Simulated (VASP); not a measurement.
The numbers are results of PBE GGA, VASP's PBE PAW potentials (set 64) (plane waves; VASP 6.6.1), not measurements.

VASP ran on this input.

### INCAR
```
! general
SYSTEM =KNbO3
PREC   =Accurate
ENCUT  =500
LREAL  =F
LASPH  =T

! electronic loop
EDIFF  =1E-6
NELM   =100
ALGO   =Normal
LMAXMIX=4

! smearing
ISMEAR =0
SIGMA  =0.05

! functional
GGA    =PE

! ions
IBRION =2
NSW    =60
ISIF   =3
EDIFFG =-0.02

! output
LWAVE  =F
LCHARG =F
```

### KPOINTS
```
Automatic
0
G
  5 5 5
0 0 0
```

### POSCAR
```
KNbO3
1.0
  4.0291800000   0.0000000000   0.0000000000
  0.0000000000   4.0291800000   0.0000000000
  0.0000000000   0.0000000000   4.0291800000
K Nb O
1 1 3
Cartesian
  0.0000000000   0.0000000000   0.0000000000
  2.0145900000   2.0145900000   2.0145900000
  0.0000000000   2.0145900000   2.0145900000
  2.0145900000   0.0000000000   2.0145900000
  2.0145900000   2.0145900000   0.0000000000
```

POTCAR, in this order: K_sv Nb_sv O (PBE.64 set). Program: vasp_std.

Question: Predict the energy per atom (σ→0), volume per atom.

Answer: 
```json
{
 "energy per atom (σ→0)": "-7.765 eV/atom",
 "volume_per_atom": "13.04 Å³/atom"
}
```

**OSZICAR**
```
...
DAV:   1    -0.388277468033E+02   -0.29016E-02   -0.84845E-02   544   0.299E+00    0.374E-01
DAV:   2    -0.388257296168E+02    0.20172E-02   -0.76949E-03   664   0.741E-01    0.156E-01
DAV:   3    -0.388252161083E+02    0.51351E-03   -0.16306E-03   824   0.381E-01    0.707E-02
DAV:   4    -0.388252101554E+02    0.59529E-05   -0.29339E-04   744   0.952E-02    0.473E-02
DAV:   5    -0.388252227431E+02   -0.12588E-04   -0.31599E-05   888   0.322E-02    0.293E-02
DAV:   6    -0.388252281286E+02   -0.53855E-05   -0.37879E-05   848   0.307E-02    0.510E-03
DAV:   7    -0.388252276581E+02    0.47053E-06   -0.19315E-06   464   0.106E-02
   3 F= -.38825228E+02 E0= -.38825228E+02  d E =-.331158E-03
```

The structure comes from a computed database's KNbO3 entry (Pm-3m); how it stands against other phases isn't given here. This run relaxes it. Symmetry was kept, so distortions that lower it aren't found.
